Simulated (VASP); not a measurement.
Computed with PBEsol GGA, VASP's PBE PAW potentials (set 64) (plane waves; VASP 6.6.1).

A VASP calculation is set up with these files.

KPOINTS:
```
Automatic mesh
0
Gamma
5 5 1
0 0 0
```

### POSCAR
```
SnO2
1
    5.7587630000     0.0000000000     0.0000000000
   -1.7958070000     5.4716010000     0.0000000000
    0.0000000000     0.0000000000    20.7093000000
Sn O
6 12
Direct
  0.6526110000   0.3473890000   0.3380120000
  0.2714670000   0.7285330000   0.3941030000
  0.8903230000   0.1096770000   0.4501890000
  0.5091780000   0.4908220000   0.5062800000
  0.1280340000   0.8719660000   0.5623660000
  0.7468900000   0.2531100000   0.6184560000
  0.9585810000   0.6533590000   0.3380120000
  0.3466410000   0.0414190000   0.3380120000
  0.6696830000   0.3303170000   0.4376340000
  0.8732510000   0.1267490000   0.3505670000
  0.1962930000   0.4156470000   0.4501890000
  0.5843530000   0.8037070000   0.4501890000
  0.9073950000   0.0926050000   0.5498110000
  0.1109620000   0.8890380000   0.4627490000
  0.4340040000   0.1779360000   0.5623660000
  0.8220640000   0.5659960000   0.5623660000
  0.1451060000   0.8548940000   0.6619880000
  0.3486740000   0.6513260000   0.5749250000
```

**INCAR**
```
# general
SYSTEM  = SnO2
PREC    = Accurate
ENCUT   = 400   # plane-wave cut-off (eV)
LREAL   = Auto   # projection in real space or not
LASPH   = .True.

# electronic loop
EDIFF   = 1E-6   # SCF stop (eV)
NELM    = 100
ALGO    = Normal   # blocked Davidson
LMAXMIX = 4

# smearing
ISMEAR  = -1
SIGMA   = 0.1   # width (eV)

# functional
GGA     = PS

# ions
ISIF    = 2

# output
LWAVE   = .False.
LCHARG  = .False.
LORBIT  = 11   # lm-projected
NEDOS   = 601   # DOS grid
```

POTCAR, in this order: Sn_d O (PBE.64 set). Program: vasp_std.

Output of the run:

### OSZICAR
```
       N       E                     dE             d eps       ncg     rms          rms(c)
DAV:   1     0.184844095079E+04    0.18484E+04   -0.64467E+04  1802   0.152E+03
DAV:   2     0.222615734144E+03   -0.16258E+04   -0.15762E+04  1994   0.429E+02
DAV:   3    -0.103291859659E+03   -0.32591E+03   -0.32013E+03  1900   0.223E+02
DAV:   4    -0.126466321317E+03   -0.23174E+02   -0.22887E+02  1996   0.656E+01
DAV:   5    -0.127340782813E+03   -0.87446E+00   -0.87160E+00  2044   0.122E+01    0.262E+01
DAV:   6    -0.113132167197E+03    0.14209E+02   -0.18585E+02  2676   0.888E+01    0.230E+01
DAV:   7    -0.117159819207E+03   -0.40277E+01   -0.23192E+02  2540   0.271E+01    0.187E+01
DAV:   8    -0.110107532988E+03    0.70523E+01   -0.26019E+01  2876   0.225E+01    0.153E+01
DAV:   9    -0.109022046190E+03    0.10855E+01   -0.25759E+01  2156   0.108E+01    0.106E+01
DAV:  10    -0.109102426829E+03   -0.80381E-01   -0.15364E+01  2884   0.274E+01    0.157E+01
DAV:  11    -0.108685643973E+03    0.41678E+00   -0.48123E+01  2604   0.112E+01    0.826E+00
DAV:  12    -0.108073878869E+03    0.61177E+00   -0.21175E+00  2460   0.665E+00    0.727E+00
DAV:  13    -0.107663481602E+03    0.41040E+00   -0.45380E+00  2836   0.102E+01    0.458E+00
DAV:  14    -0.107579059821E+03    0.84422E-01   -0.58697E-01  1980   0.213E+00    0.306E+00
DAV:  15    -0.107474213188E+03    0.10485E+00   -0.21691E-01  2684   0.275E+00    0.179E+00
DAV:  16    -0.107458741141E+03    0.15472E-01   -0.65918E-01  2724   0.388E+00    0.189E+00
DAV:  17    -0.107462094652E+03   -0.33535E-02   -0.33828E-01  2268   0.137E+00    0.212E+00
DAV:  18    -0.107441297646E+03    0.20797E-01   -0.84547E-02  2706   0.134E+00    0.989E-01
DAV:  19    -0.107439415177E+03    0.18825E-02   -0.22913E-02  2140   0.447E-01    0.221E-01
DAV:  20    -0.107442412976E+03   -0.29978E-02   -0.39300E-03  2092   0.327E-01    0.215E-01
DAV:  21    -0.107442832400E+03   -0.41942E-03   -0.17537E-03  2236   0.175E-01    0.870E-02
DAV:  22    -0.107443205063E+03   -0.37266E-03   -0.78959E-04  2484   0.185E-01    0.518E-02
DAV:  23    -0.107443377170E+03   -0.17211E-03   -0.15824E-04  2508   0.790E-02    0.405E-02
DAV:  24    -0.107443515619E+03   -0.13845E-03   -0.44461E-05  2148   0.380E-02    0.258E-02
DAV:  25    -0.107443660898E+03   -0.14528E-03   -0.70867E-05  1828   0.435E-02    0.208E-02
DAV:  26    -0.107443778752E+03   -0.11785E-03   -0.21748E-05  1708   0.327E-02    0.198E-02
DAV:  27    -0.107443863818E+03   -0.85066E-04   -0.31080E-05  1780   0.227E-02    0.147E-02
DAV:  28    -0.107443926076E+03   -0.62259E-04   -0.97514E-06  1340   0.102E-02    0.329E-03
DAV:  29    -0.107443967060E+03   -0.40983E-04   -0.23269E-06  1279   0.872E-03    0.320E-03
DAV:  30    -0.107443989335E+03   -0.22276E-04   -0.26511E-06  1236   0.645E-03    0.726E-03
DAV:  31    -0.107444004069E+03   -0.14733E-04   -0.28530E-06  1212   0.445E-03    0.217E-03
DAV:  32    -0.107444009511E+03   -0.54427E-05   -0.41320E-07  1148   0.409E-03    0.115E-03
DAV:  33    -0.107444012423E+03   -0.29115E-05   -0.19288E-07  1108   0.239E-03    0.502E-04
DAV:  34    -0.107444013497E+03   -0.10746E-05   -0.12711E-07  1140   0.143E-03    0.820E-04
DAV:  35    -0.107444013742E+03   -0.24410E-06   -0.44036E-08  1164   0.106E-03
   1 F= -.10744401E+03 E0= -.10722954E+03  d E =-.428956E+00
```

OUTCAR:
```
------------------------ aborting loop because EDIFF is reached ----------------------------------------
  FORCE on cell =-STRESS in cart. coord.  units (eV):
  Direction    XX          YY          ZZ          XY          YZ          ZX
  --------------------------------------------------------------------------------------
  Total      -11.4637483    -12.5801382    -10.7725182     -1.7007578      0.4275448     -0.5903053
  in kB      -28.1467450    -30.8877981    -26.4495797     -4.1758416      1.0497435     -1.4493666
  external PRESSURE =     -28.4947076 kB  Pullay stress =       0.0000000 kB
  volume of cell :      652.54
      direct lattice vectors                 reciprocal lattice vectors
     5.758763000  0.000000000  0.000000000     0.173648403  0.056992280  0.000000000
    -1.795807000  5.471601000  0.000000000     0.000000000  0.182761864  0.000000000
     0.000000000  0.000000000 20.709300000     0.000000000  0.000000000  0.048287484
 POSITION                                       TOTAL-FORCE (eV/Angst)
 -----------------------------------------------------------------------------------
      3.13439      1.90077      6.99999         2.087207     -1.511716      1.698156
      0.25501      3.98624      8.16160        -1.809685      1.310714      0.326226
      4.93020      0.60011      9.32310         0.077263     -0.055960     -1.124362
      2.05081      2.68558     10.48470        -0.226391      0.163970      0.828862
     -0.82857      4.77105     11.64621         1.141834     -0.827004      1.386640
      3.84663      1.38492     12.80779         0.134635     -0.097513     -0.141447
      4.34693      3.57492      6.99999        -0.383187     -0.568730     -0.536905
      1.92184      0.22663      6.99999         0.420877      0.541431     -0.536905
      3.26336      1.80736      9.06309        -0.513348      0.371806      0.606830
      4.80123      0.69352      7.26000        -0.410996      0.297675     -0.007144
      0.38398      2.27425      9.32310         0.240986      0.261099     -0.542017
      1.92185      4.39756      9.32310        -0.172930     -0.310390     -0.542017
      5.05917      0.50670     11.38620        -0.098887      0.071621     -0.021731
     -0.95754      4.86446      9.58321        -0.030304      0.021949     -0.168246
      2.17979      0.97359     11.64621         0.101236      0.209012      0.012003
      3.71765      3.09690     11.64621        -0.167020     -0.161366      0.012003
     -0.69959      4.67764     13.70931        -0.190527      0.137994     -0.722259
      0.83828      3.56380     11.90629        -0.200764      0.145408     -0.527687
 -----------------------------------------------------------------------------------
    total drift:                               -0.006844      0.004976      0.000863
  FREE ENERGIE OF THE ION-ELECTRON SYSTEM (eV)
  ---------------------------------------------------
  free  energy   TOTEN  =      -107.4440137416 eV

  energy  without entropy=     -107.0150576534  energy(sigma->0) =     -107.22953570

 total charge

# of ion       s       p       d       tot
------------------------------------------
    1        1.049   0.968  10.166  12.183
    2        0.949   1.011  10.263  12.223
    3        0.898   1.080  10.361  12.339
    4        0.905   1.089  10.360  12.353
    5        0.901   1.092  10.366  12.359
    6        1.197   0.831  10.109  12.137
    7        1.611   3.307   0.000   4.917
    8        1.611   3.307   0.000   4.917
    9        1.589   3.485   0.000   5.074
   10        1.608   3.330   0.000   4.938
   11        1.591   3.470   0.000   5.061
   12        1.591   3.470   0.000   5.061
   13        1.589   3.478   0.000   5.067
   14        1.583   3.491   0.000   5.074
   15        1.590   3.472   0.000   5.062
   16        1.590   3.472   0.000   5.062
   17        1.625   3.165   0.000   4.790
   18        1.602   3.342   0.000   4.944
--------------------------------------------------
tot         25.077  46.859  61.625 133.561
```
(Selected blocks of OUTCAR.)

### OUTCAR
```
 val. band max:       -2.4774564456   @ k =   0.0000   0.0000   0.0000

 cond. band min:      -2.4449031449   @ k =   0.2000  -0.0000   0.0000


 Fermi energy:        -2.4479274420

 k-point     1 :       0.0000    0.0000    0.0000
  band No.  band energies     occupation
      1     -23.6190      2.00000
      2     -23.4561      2.00000
      3     -23.3588      2.00000
      4     -23.2785      2.00000
      5     -23.2023      2.00000
      6     -23.0557      2.00000
      7     -22.9908      2.00000
      8     -22.9528      2.00000
      9     -22.9516      2.00000
     10     -22.9271      2.00000
     11     -22.8950      2.00000
     12     -22.8906      2.00000
     13     -22.8590      2.00000
     14     -22.8572      2.00000
     15     -22.6755      2.00000
     16     -22.5417      2.00000
     17     -22.4857      2.00000
     18     -22.4780      2.00000
     19     -22.4167      2.00000
     20     -22.4027      2.00000
     21     -22.3758      2.00000
     22     -22.3647      2.00000
     23     -22.3520      2.00000
     24     -22.3182      2.00000
     25     -22.3141      2.00000
     26     -22.3017      2.00000
     27     -22.2671      2.00000
     28     -21.9860      2.00000
     29     -21.9719      2.00000
     30     -21.9461      2.00000
     31     -21.1327      2.00000
     32     -20.1265      2.00000
     33     -19.5141      2.00000
     34     -19.5104      2.00000
     35     -19.1907      2.00000
     36     -19.0518      2.00000
     37     -18.7540      2.00000
     38     -18.3822      2.00000
     39     -18.2999      2.00000
     40     -17.9235      2.00000
     41     -17.7242      2.00000
     42     -17.3742      2.00000
     43     -10.4705      2.00000
     44     -10.1316      2.00000
     45      -9.8714      2.00000
     46      -9.3317      2.00000
     47      -8.0089      2.00000
     48      -7.1513      2.00000
     49      -7.0600      2.00000
     50      -6.6188      2.00000
     51      -6.5307      2.00000
...
```

At this cut-off the stress carries a Pulay error, which pulls relaxed volumes low. The cell holds a wide vacuum, so values per volume refer to the whole cell.  Unless said otherwise, spin-orbit coupling is left out, though it shifts the bands of the heavy elements here.

The cell is an unrelaxed slab cut from rutile SnO2, with vacuum, run without spin polarisation or a dipole correction. Forces reach 3.1 eV/Å. The partly filled bands at the Fermi level belong to this slab as cut: bulk rutile SnO2 is a wide-gap semiconductor.
